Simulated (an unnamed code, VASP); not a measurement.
# Zn11Ge23O57 (glassy 68GeO2-32ZnO (mol %)) in two plane-wave programs, part 2 of 2

Wanted: the spread between two codes on one cell, functional and k mesh. Of the first pair: The structure shown is the start of the unnamed-code relaxation below; VASP solves that cell, so the two are compared at the walk's first step.

VASP 6.6.1 and the unnamed code.

So far. Step 3 (VASP: single point, PBE, start cell, pair 1): The run ends at a pressure of 6.34 GPa, with forces up to 2.7 eV/Å.

## Step 4: Side by side

Known differences besides the potentials themselves: the cutoff is 420 eV in the unnamed code and 520 eV in VASP (PREC = Accurate, projectors in real space). Total energies have different zeros and are not compared.

Forces on 9 of the 91 atoms, those with the largest forces and the largest differences (eV/Å; atoms numbered as in POSCAR):

```csv
atom,"unnamed code x, y, z","VASP x, y, z"
Ge1,"0.893, -0.739, 2.133","0.895, -0.764, 2.122"
Ge6,"-0.284, -2.536, -0.112","-0.278, -2.555, -0.107"
Ge22,"-0.051, -1.137, 2.203","-0.062, -1.108, 2.204"
O51,"0.009, 1.760, -1.759","0.011, 1.726, -1.700"
O55,"1.564, 0.691, -1.219","1.477, 0.639, -1.122"
O74,"-0.832, 0.595, -2.601","-0.759, 0.599, -2.497"
O79,"-1.025, 0.063, 2.235","-0.971, 0.070, 2.142"
O89,"-1.306, 1.526, -1.174","-1.272, 1.488, -1.134"
O91,"1.025, 1.470, -0.115","0.990, 1.333, -0.100"
```

The forces differ by 37 meV/Å r.m.s., which is 4.3 % of the r.m.s. force of 0.876 eV/Å (both taken over all components).

## Step 5: unnamed code: relaxation, PBE

This run makes the geometry at which the two programs are then compared. The cell compared in this pair holds 1306.84 Å³, against 1347.93 Å³ for the pair before.

The structure compared here is the end of the unnamed-code relaxation.

This is the run of step 2 again, met here at its other cell.

## Step 6: VASP: single point, PBE, relaxed cell, pair 2

The same cell, functional, mesh and smearing now go to VASP, with its own data sets.

File INCAR:

```
SYSTEM = Zn11Ge23O57
PREC = Accurate
ENCUT = 600
EDIFF = 1E-06
NELM = 120
ISMEAR = 0
SIGMA = 0.05
LREAL = Auto
ALGO = Normal
GGA = PE
NBANDS = 464
LORBIT = 11
LWAVE = .FALSE.
LCHARG = .FALSE.
ISIF = 2
LASPH = .TRUE.
GGA_COMPAT = .FALSE.
EFERMI = MIDGAP
NCORE = 2
```

File POSCAR:

```
Zn11Ge23O57
1.0
   11.0338690000     -0.0807430000      0.2786750000
   -0.0807430000     10.8210220000      0.1792210000
    0.2786750000      0.1792210000     10.9559670000
Ge Zn O
23 11 57
Direct
    0.5903700000      0.0027800000      0.0887900000
    0.5675700000      0.5445800000      0.2989000000
    0.0332200000      0.6749000000      0.8159900000
    0.3401100000      0.9568500000      0.4600100000
    0.5308800000      0.7101800000      0.7662000000
    0.3947600000      0.3973500000      0.1081600000
    0.9435800000      0.2689200000      0.0421000000
    0.8772600000      0.8659100000      0.4044700000
    0.0428100000      0.5865800000      0.3085600000
    0.8159300000      0.0614300000      0.8905100000
    0.4255600000      0.5017900000      0.5759900000
    0.1208700000      0.4901200000      0.0408800000
    0.8157100000      0.3961700000      0.2604200000
    0.5305000000      0.2292700000      0.6477800000
    0.7617600000      0.3875900000      0.7291000000
    0.7262800000      0.7587000000      0.1523700000
    0.9784600000      0.1587400000      0.3400500000
    0.2683400000      0.1829900000      0.2819800000
    0.0132100000      0.2098000000      0.6428300000
    0.7595600000      0.6073400000      0.9091300000
    0.1701400000      0.8151700000      0.2601100000
    0.2880600000      0.9720700000      0.0654800000
    0.1284800000      0.4858400000      0.5910800000
    0.6251500000      0.8032400000      0.4879800000
    0.5043500000      0.1828600000      0.9123700000
    0.8399800000      0.5711400000      0.4955900000
    0.8141500000      0.8350800000      0.6832900000
    0.0760900000      0.9700000000      0.8744000000
    0.6013700000      0.0553100000      0.3882900000
    0.3600500000      0.9624900000      0.7679100000
[... 55 atom lines left out ...]
    0.0146800000      0.7531000000      0.3209200000
    0.6560600000      0.4117200000      0.2946900000
    0.3337500000      0.8369800000      0.1616900000
    0.8347400000      0.3730000000      0.1025100000
    0.8733500000      0.5394400000      0.3132100000
    0.0971700000      0.8169900000      0.7726800000
```

File KPOINTS:

```
Automatic mesh
0
Gamma
1 1 1
0 0 0
```

Potentials, in the order of the species: Ge_d, Zn and O (PBE family, release 64).

The run is started by

```console
$ mpirun -np 8 vasp_gam
```

Numbers of over 12 decimals in the logs are rounded to 6 here.

Output:

```text
[... set-up lines as in an earlier step ...]
 entering main loop
       N       E                     dE             d eps       ncg     rms          rms(c)
DAV:   1     0.262242051397E+05    0.26224E+05   -0.29536E+05  1144   0.477E+03
DAV:   2     0.645640311805E+04   -0.19768E+05   -0.18471E+05   928   0.136E+03
DAV:   3     0.496519340891E+03   -0.59599E+04   -0.55595E+04   968   0.433E+02
DAV:   4    -0.549177158887E+03   -0.10457E+04   -0.10204E+04  1048   0.197E+02
[...]
DAV:  19    -0.534865956904E+03    0.37396E-06   -0.42699E-05  1384   0.296E-02    0.787E-03
DAV:  20    -0.534865955914E+03    0.99077E-06   -0.11848E-05  1176   0.200E-02    0.428E-03
DAV:  21    -0.534865955894E+03    0.19223E-07   -0.69634E-06   984   0.115E-02
   1 F= -.53486596E+03 E0= -.53486596E+03  d E =-.158588-115
```

Parts of OUTCAR (step 6):

```text
  FREE ENERGIE OF THE ION-ELECTRON SYSTEM (eV)
  ---------------------------------------------------
  free  energy   TOTEN  =      -534.8659558943 eV

  energy  without entropy=     -534.8659558943  energy(sigma->0) =     -534.86595589
```

The run ends at a pressure of -0.22 GPa, with forces up to 0.13 eV/Å.

## Step 7: Differences

What differs besides the data sets and the points named for the pairs above, as far as they apply: the cutoff is 420 eV in the unnamed code and 600 eV in VASP (PREC = Accurate, projectors in real space). Total energies have different zeros and are not compared.

Compared:

```csv
quantity,unnamed code,VASP,difference
pressure (GPa),-0.01,-0.22,+0.22
gap on the k mesh (eV),1.655,1.624,+0.031
```

Forces on 7 of the 91 atoms, those with the largest forces and the largest differences (eV/Å; atoms numbered as in POSCAR):

```csv
atom,"unnamed code x, y, z","VASP x, y, z"
O38,"-0.002, -0.003, 0.001","-0.008, -0.017, -0.114"
O43,"-0.001, -0.004, 0.001","-0.093, 0.013, -0.002"
O55,"-0.007, -0.009, 0.001","-0.066, -0.046, 0.071"
O69,"-0.007, 0.004, 0.013","-0.048, 0.080, 0.084"
O74,"-0.008, -0.006, 0.016","0.040, 0.003, 0.087"
O80,"-0.008, 0.001, 0.004","-0.048, -0.066, 0.094"
O82,"0.012, 0.000, 0.001","0.060, -0.078, 0.007"
```

The forces differ by 29 meV/Å r.m.s., where the r.m.s. force is 0.008 eV/Å in the unnamed code and 0.031 eV/Å in VASP: the atoms lie near their places of rest in the unnamed code, so a percentage would say little (all taken over all components). A gap on the mesh is an upper bound, since the band edges may lie between its points.

## Step 8: Outcome

| Quantity | Value |
| --- | --- |
| r.m.s. force difference (single point, PBE, start cell, pair 1) | 4.3 % of the r.m.s. force |
| r.m.s. force difference (single point, PBE, relaxed cell, pair 2) | 29 meV/Å |

In words: The r.m.s. force difference is 29 meV/Å (single point, PBE, relaxed cell, pair 2), beyond the 12 meV/Å picked in this series as the mark of a large difference. What causes the difference of the single point, PBE, start cell, pair 1 pair stays open here. What causes the difference of the single point, PBE, relaxed cell, pair 2 pair stays open here. How closely two codes agree says nothing of how well the functional describes the real material.

[Lines on the potential files, build, host, timing and source positions are cut from VASP's logs without a mark.]

[Logs are printed without paths, hosts, clocks, repeated set-up lines and the standing remarks that a program may print on its own settings, such as how far it seeks lower states.]

[Hosts, paths, dates, database ids (printed as entryN), source tags and the programs' standing remarks are cut or masked in the printed files.]

[VASP runs that did not converge can be left out without a line of their own.]
